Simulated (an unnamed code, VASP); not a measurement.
# ZrS2 (1T-ZrS2 3 layers, AA) in two plane-wave programs, part 2 of 2

One calculation is typed for both programs; each brings its own data sets. How far apart do they land? The structure shown is the start of the unnamed-code relaxation below; VASP solves that cell, so the two are compared at the walk's first step.

VASP 6.6.1 and the unnamed code.

So far: The structure; the unnamed code: relaxation, PBE with D3(BJ).

**3. VASP: single point, PBE with D3(BJ), start cell**

Level of this step: PBE with D3(BJ); plane waves and PAW (S, Zr_sv) (VASP).

The same cell, functional, mesh and smearing now go to VASP, with its own data sets.

Lines of VASP's logs that name or quote its potential files are left out.

Input file INCAR:

```
SYSTEM = ZrS2
PREC = Accurate
ENCUT = 400
EDIFF = 1E-06
NELM = 120
ISMEAR = -1
SIGMA = 0.05
LREAL = .FALSE.
ALGO = Normal
GGA = PE
IVDW = 12
NBANDS = 45
LASPH = .TRUE.
LORBIT = 11
LWAVE = .FALSE.
LCHARG = .FALSE.
ISIF = 2
LDIPOL = .TRUE.
IDIPOL = 3
DIPOL = 0.5 0.5 0.5
LVHAR = .TRUE.
GGA_COMPAT = .FALSE.
EFERMI = MIDGAP
NELMDL = -8
KPAR = 2
```

Input file POSCAR:

```
ZrS2
1.0
    3.6800000000      0.0000000000      0.0000000000
   -1.8400000000      3.1869730000      0.0000000000
    0.0000000000      0.0000000000     61.9524120000
S Zr
6 3
Direct
    0.6666666667      0.3333333333      0.3752880517
    0.3333333333      0.6666666667      0.4261465074
    0.6666666667      0.3333333333      0.4745707722
    0.3333333333      0.6666666667      0.5254292278
    0.6666666667      0.3333333333      0.5738534926
    0.3333333333      0.6666666667      0.6247119483
    0.0000000000      0.0000000000      0.4007172796
    0.0000000000      0.0000000000      0.5000000000
    0.0000000000      0.0000000000      0.5992827204
```

Input file KPOINTS:

```
Automatic mesh
0
Gamma
12 12 1
0 0 0
```

The projector-augmented-wave data sets are S and Zr_sv (PBE family, release 64).

Started as:

```sh
mpirun -np 2 vasp_std
```

Numbers of over 12 decimals in the logs are rounded to 6 here.

Output:

```text
[banner, memory and clock lines left out]
running    2 mpi-ranks, on    1 nodes
 distrk:  each k-point on    1 cores,    2 groups
 distr:  one band on    1 cores,    1 groups

 POSCAR found type information on POSCAR S Zr
 POSCAR found :  2 types and       9 ions
 LDA part: xc-table for (Slater+PW92), standard interpolation
|                                                                             |
|           W    W    AA    RRRRR   N    N  II  N    N   GGGG   !!!           |
|           W    W   A  A   R    R  NN   N  II  NN   N  G    G  !!!           |
|           W    W  A    A  R    R  N N  N  II  N N  N  G       !!!           |
|           W WW W  AAAAAA  RRRRR   N  N N  II  N  N N  G  GGG   !            |
|           WW  WW  A    A  R   R   N   NN  II  N   NN  G    G                |
|           W    W  A    A  R    R  N    N  II  N    N   GGGG   !!!           |
|                                                                             |
|     One of the lattice vectors is very long (>50 A), but AMIN is rather     |
|     large. This can spoil convergence since charge sloshing might occur     |
|     along the long lattice vector. If problems with convergence are         |
|     observed, try to decrease AMIN to a smaller value (e.g. 0.01).          |
|     Note: This warning only applies if the self-consistency cycle is        |
|     used.                                                                   |
|                                                                             |

 POSCAR, INCAR and KPOINTS ok, starting setup
 FFT: planning ... GRIDC
 FFT: planning ... GRID_SOFT
 FFT: planning ... GRID
 WAVECAR not read
 entering main loop
       N       E                     dE             d eps       ncg     rms          rms(c)
DAV:   1     0.569004042863E+03    0.56900E+03   -0.27426E+04  2166   0.101E+03
DAV:   2     0.943605974102E+01   -0.55957E+03   -0.55042E+03  2375   0.272E+02
DAV:   3    -0.656378056729E+02   -0.75074E+02   -0.74589E+02  2213   0.886E+01
DAV:   4    -0.705552064491E+02   -0.49174E+01   -0.49040E+01  2946   0.234E+01
DAV:   5    -0.707583224870E+02   -0.20312E+00   -0.20307E+00  2599   0.361E+00
DAV:   6    -0.707617884759E+02   -0.34660E-02   -0.34658E-02  2656   0.567E-01
DAV:   7    -0.707619282395E+02   -0.13976E-03   -0.13976E-03  2679   0.104E-01
DAV:   8    -0.707619343093E+02   -0.60698E-05   -0.60696E-05  2629   0.202E-02    0.235E+01
DAV:   9    -0.639056122833E+02    0.68563E+01   -0.27680E+01  1895   0.182E+01    0.130E+01
DAV:  10    -0.637639292225E+02    0.14168E+00   -0.28491E+00  2482   0.579E+00    0.487E+00
DAV:  11    -0.637881984089E+02   -0.24269E-01   -0.37053E-01  2176   0.223E+00    0.169E+00
DAV:  12    -0.637924082071E+02   -0.42098E-02   -0.32854E-02  2361   0.802E-01    0.103E+00
DAV:  13    -0.637928950064E+02   -0.48680E-03   -0.10187E-02  2310   0.532E-01    0.432E-01
DAV:  14    -0.637925268942E+02    0.36811E-03   -0.14271E-03  2130   0.180E-01    0.120E-01
[...]
DAV:  22    -0.637927771802E+02   -0.27143E-04   -0.74462E-07  1133   0.278E-03    0.513E-03
DAV:  23    -0.637928088327E+02   -0.31652E-04   -0.13379E-06  1345   0.273E-03    0.178E-03
DAV:  24    -0.637928278472E+02   -0.19015E-04   -0.25956E-07  1010   0.165E-03    0.203E-03
DAV:  25    -0.637928382567E+02   -0.10409E-04   -0.18144E-07   982   0.115E-03    0.143E-03
DAV:  26    -0.637928410589E+02   -0.28022E-05   -0.11442E-07  1018   0.807E-04    0.103E-03
DAV:  27    -0.637928442274E+02   -0.31685E-05   -0.36241E-08   895   0.542E-04    0.495E-04
DAV:  28    -0.637928465168E+02   -0.22894E-05   -0.37970E-08   885   0.456E-04    0.215E-04
DAV:  29    -0.637928475082E+02   -0.99137E-06   -0.13246E-08   855   0.323E-04
   1 F= -.66446179E+02 E0= -.66446156E+02  d E =-.470092E-04
```

OUTCAR, selected parts (step 3):

```text
ion  position               nearest neighbor table
   1  0.667  0.333  0.375-   7 2.64   7 2.64   7 2.64
   2  0.333  0.667  0.426-   7 2.64   7 2.64   7 2.64
   3  0.667  0.333  0.475-   8 2.64   8 2.64   8 2.64
   4  0.333  0.667  0.525-   8 2.64   8 2.64   8 2.64
   5  0.667  0.333  0.574-   9 2.64   9 2.64   9 2.64
   6  0.333  0.667  0.625-   9 2.64   9 2.64   9 2.64
   7  0.000  0.000  0.401-   2 2.64   1 2.64   2 2.64   2 2.64   1 2.64   1 2.64
   8  0.000  0.000  0.500-   4 2.64   3 2.64   4 2.64   3 2.64   3 2.64   4 2.64
   9  0.000  0.000  0.599-   5 2.64   6 2.64   5 2.64   5 2.64   6 2.64   6 2.64

  LATTYP: Found a hexagonal cell.
 ALAT       =     3.6800000000
 C/A-ratio  =    16.8348945652

 Subroutine GETGRP returns: Found 12 space group operations
 (whereof 12 operations were pure point group operations)

The static configuration has the point symmetry D_3d.

 Found     19 irreducible k-points:

   k-points           NKPTS =     19   k-points in BZ     NKDIM =     19   number of bands    NBANDS=     45

   dimension x,y,z NGX =    24 NGY =   24 NGZ =  420
   dimension x,y,z NGXF=    48 NGYF=   48 NGZF=  840

   ENCUT  =  400.0 eV  29.40 Ry    5.42 a.u.   6.00  6.00101.03*2*pi/ulx,y,z

   NELECT =      72.0000    total number of electrons

 k-points in reciprocal lattice and weights: Automatic mesh
   0.00000000  0.00000000  0.00000000       0.007
   0.08333333 -0.00000000  0.00000000       0.042
   0.16666667 -0.00000000  0.00000000       0.042
   0.25000000 -0.00000000  0.00000000       0.042
   0.33333333 -0.00000000  0.00000000       0.042
   0.41666667 -0.00000000  0.00000000       0.042
   0.50000000 -0.00000000  0.00000000       0.021
   0.08333333  0.08333333  0.00000000       0.042
   0.16666667  0.08333333  0.00000000       0.083
[...]
0.33333333  0.25000000  0.00000000       0.083
   0.33333333  0.33333333  0.00000000       0.014

 dipolmoment           0.000000      0.000000     -0.000000 electrons x Angstroem

 average (electrostatic) potential at core
       1 -93.6730       2 -93.7105       3 -93.7135       4 -93.7135       5 -93.7105
       6 -93.6730       7 -87.4985       8 -87.4976       9 -87.4985

 E-fermi :  -2.8965

 k-point     1 :       0.0000    0.0000    0.0000
  band No.  band energies     occupation
    ...
     32      -3.3377      1.99971
     33      -3.2775      1.99902
     34      -3.2775      1.99902
     35      -3.2391      1.99789
     36      -3.2391      1.99789
     37      -1.6663      0.00000
     38      -1.6663      0.00000
     39      -1.6533      0.00000
     40      -1.6533      0.00000
     41      -1.6468      0.00000
    ...

 k-point     2 :       0.0833   -0.0000    0.0000
  band No.  band energies     occupation
    ...
     32      -3.6847      2.00000
     33      -3.5291      1.99999
     34      -3.5237      1.99999
     35      -3.4578      1.99997
     36      -3.4125      1.99993
     37      -1.6391      0.00000
     38      -1.6265      0.00000
     39      -1.6256      0.00000
     40      -1.4555      0.00000
     41      -1.4421      0.00000
    ...

 k-point     3 :       0.1667   -0.0000    0.0000
  band No.  band energies     occupation
    ...
     32      -3.8610      2.00000
     33      -3.8586      2.00000
     34      -3.7875      2.00000
     35      -3.7341      2.00000
     36      -3.5603      2.00000
     37      -1.7870      0.00000
     38      -1.7674      0.00000
     39      -1.7594      0.00000
     40      -1.0374      0.00000
     41      -1.0265      0.00000
    ...

 Edisp (eV)   -2.65333

  Total      -8.52622    -8.52622   -13.72282     0.00000     0.00000     0.00000
  in kB     -18.80107   -18.80107   -30.26005     0.00000     0.00000     0.00000
  external pressure =      -22.62 kB  Pullay stress =        0.00 kB

  energy-cutoff  :      400.00
  volume of cell :      726.58
      direct lattice vectors                 reciprocal lattice vectors
     3.680000000  0.000000000  0.000000000     0.271739130  0.156888684  0.000000000
    -1.840000000  3.186973000  0.000000000     0.000000000  0.313777368  0.000000000
     0.000000000  0.000000000 61.952412000     0.000000000  0.000000000  0.016141422

 POSITION                                       TOTAL-FORCE (eV/Angst)
 -----------------------------------------------------------------------------------
      1.84000      1.06232     23.25000        -0.000000     -0.000000      1.355243
     -0.00000      2.12465     26.40080        -0.000000     -0.000000     -1.306173
      1.84000      1.06232     29.40080        -0.000000     -0.000000      1.312534
     -0.00000      2.12465     32.55161         0.000000      0.000000     -1.312534
      1.84000      1.06232     35.55161         0.000000      0.000000      1.306173
     -0.00000      2.12465     38.70241         0.000000     -0.000000     -1.355243
      0.00000      0.00000     24.82540        -0.000000     -0.000000      0.039107
      0.00000      0.00000     30.97621        -0.000000     -0.000000      0.000000
      0.00000      0.00000     37.12701        -0.000000     -0.000000     -0.039107
 -----------------------------------------------------------------------------------
    total drift:                               -0.000000      0.000000     -0.000000

  FREE ENERGIE OF THE ION-ELECTRON SYSTEM (eV)
  ---------------------------------------------------
  free  energy   TOTEN  =       -66.4461792565 eV

  energy  without entropy=      -66.4461322473  energy(sigma->0) =      -66.44615575

 vacuum level on the upper side and lower side of the slab         3.113         3.113

 total charge
# of ion       s       p       d       tot
------------------------------------------
    1        1.348   2.362   0.000   3.710
    2        1.349   2.360   0.000   3.709
    3        1.349   2.360   0.000   3.709
    4        1.349   2.360   0.000   3.709
    5        1.349   2.360   0.000   3.709
    6        1.348   2.362   0.000   3.710
    7        2.162   6.008   1.362   9.532
    8        2.162   6.007   1.365   9.534
    9        2.162   6.008   1.362   9.532
--------------------------------------------------
tot         14.580  32.186   4.090  50.856

[... 3 further parts left out ...]
```

**4. Side by side**

Known differences besides the potentials themselves: the unnamed code cuts the interaction across the vacuum, VASP repeats the sheet with a dipole correction (LDIPOL); the cutoff is 420 eV in the unnamed code and 400 eV in VASP. Total energies have different zeros and are not compared.

Forces (eV/Å; atoms numbered as in POSCAR):

| atom | unnamed code x, y, z | VASP x, y, z |
| --- | --- | --- |
| S1 | 0.000, 0.000, 1.362 | 0.000, 0.000, 1.355 |
| S2 | 0.000, 0.000, -1.312 | 0.000, 0.000, -1.306 |
| S3 | 0.000, 0.000, 1.319 | 0.000, 0.000, 1.313 |
| S4 | 0.000, 0.000, -1.319 | 0.000, 0.000, -1.313 |
| S5 | 0.000, 0.000, 1.312 | 0.000, 0.000, 1.306 |
| S6 | 0.000, 0.000, -1.362 | 0.000, 0.000, -1.355 |
| Zr7 | 0.000, 0.000, 0.039 | 0.000, 0.000, 0.039 |
| Zr8 | 0.000, 0.000, 0.000 | 0.000, 0.000, 0.000 |
| Zr9 | 0.000, 0.000, -0.039 | 0.000, 0.000, -0.039 |

The forces differ by 3.0 meV/Å r.m.s., which is 0.5 % of the r.m.s. force of 0.625 eV/Å (both taken over all components). Where the cell holds vacuum, a pressure given here is an average over it and none of the material.

**5. Results**

```json
{
 "r.m.s. force difference (single point, PBE with D3(BJ), start cell)": "0.48 % of the r.m.s. force"
}
```

The r.m.s. force difference is 0.48 % of the r.m.s. force (single point, PBE with D3(BJ), start cell), within the 3 % picked in this series as the mark of a large difference. Such differences can come from data sets, numerical settings and the points named under the comparisons, not from the functional's error against experiment.

[Lines on the potential files, build, host, timing and source positions are cut from VASP's logs without a mark.]

[Logs are printed without paths, hosts, clocks, repeated set-up lines and the standing remarks that a program may print on its own settings, such as how far it seeks lower states.]

[Hosts, paths, dates, database ids (printed as entryN), source tags and the programs' standing remarks are cut or masked in the printed files.]

[VASP runs that did not converge can be left out without a line of their own.]
